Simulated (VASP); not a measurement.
VASP runs on AlN (zinc blende) share one base input (PBE GGA, plane waves, VASP's PBE PAW potentials (set 64)) and change the settings named in each case.

INCAR:
```
SYSTEM  =  AlN
GGA  =  PE
LWAVE  =  F
ALGO  =  Normal   # blocked Davidson
NELM  =  100   # most electronic steps
EDIFF  =  1E-6
ISIF  =  2   # forces and stress, cell fixed
LCHARG  =  F
LREAL  =  F
LASPH  =  T
PREC  =  Accurate
SIGMA  =  0.05
ENCUT  =  520
ISMEAR  =  0   # Gaussian
```

### KPOINTS
```
Automatic mesh
0
Gamma
9 9 9
0 0 0
```

### POSCAR
```
AlN
1.0
  0.0000000000   2.1900000000   2.1900000000
  2.1900000000   0.0000000000   2.1900000000
  2.1900000000   2.1900000000   0.0000000000
Al N
1 1
Cart
  0.0000000000   0.0000000000   0.0000000000
  1.0950000000   1.0950000000   1.0950000000
```

POTCAR, in this order: Al N (PBE.64 set). Program: vasp_std.

```tsv
change	E(σ→0) (eV/atom)	−TS (eV)
base run	-7.4223	0.0000
NELECT = 7.5	-8.7711	-0.0029
NELECT = 7.9	-7.7117	-0.0009
NELECT = 7.98	…	-0.0008
NELECT = 8.02	-7.3280	-0.0002
NELECT = 8.1	-6.9267	-0.0017
NELECT = 8.5	…	-0.0022
```

Problem. Some entries are withheld; supply them.

Solution. 
- NELECT = 7.98, E(σ→0) (eV/atom): -7.4810
- NELECT = 8.5, E(σ→0) (eV/atom): -4.7727

Charged cells carry a uniform compensating background. Their energies depend on where the zero of the potential is set (here the cell average), so the fall on removing electrons doesn't mean that AlN would rather lose them. The small −TS terms come from the smearing of a few carriers and depend on the k-mesh.

Left out are runs that ran out of time, are held back, or changed the cell or the kind of run, fixed moments of cells without a moment, rows past the twelfth, gaps on odd meshes, pressures of charged cells and columns that move by less than the noise.

The compound is AlN in the zinc blende structure, a metastable form; wurtzite is the usual one. The cell was not relaxed at this level.
